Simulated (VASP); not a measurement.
Input of a VASP 6.6.1 run:

File INCAR:

```
PREC = Accurate
ENCUT = 600
EDIFF = 1E-6
ISMEAR = 0
SIGMA = 0.02
LREAL = F
LASPH = T
NELM = 80
ALGO = Normal
ISIF = 3
LWAVE = F
LCHARG = F
GGA = PE
IBRION = 2
NSW = 100
EDIFFG = -0.005
```

The input KPOINTS:

```
Automatic mesh
0
Gamma
  10 10 10
```

The input POSCAR:

```
CeO2
1.0
    0.0000000000      2.7048609279      2.7048609279
    2.7048609279      0.0000000000      2.7048609279
    2.7048609279      2.7048609279      0.0000000000
Ce O
1 2
Direct
    0.0000000000      0.0000000000      0.0000000000
    0.2500000000      0.2500000000      0.2500000000
    0.7500000000      0.7500000000      0.7500000000
```

Potentials or basis: VASP PAW PBE potentials, release 64 (Ce, O).

Launch:

```console
$ cat potpaw_PBE.64/Ce/POTCAR potpaw_PBE.64/O/POTCAR > POTCAR
$ mpirun -np 1 vasp_std > vasp.out
```

(1) Estimate the relaxed cell.

(2) Estimate the band gap on the k mesh.

Results:

(1) a = 3.863 Å, b = 3.863 Å, c = 3.863 Å, α = 60.00°, β = 60.00°, γ = 60.00°.

(2) 1.89 eV, indirect (least direct gap 1.95 eV).

Caveat: spin-orbit coupling is left out, which moves the levels of the heavy elements; without U or exact exchange the f levels are misplaced, which can shift volumes.

Timing: the PBE cell relaxation behind this (3 atoms in its input) took 2.1 min (wall time) on one MPI rank of Intel Xeon Platinum 8488C (Sapphire Rapids). The host was shared with other jobs.
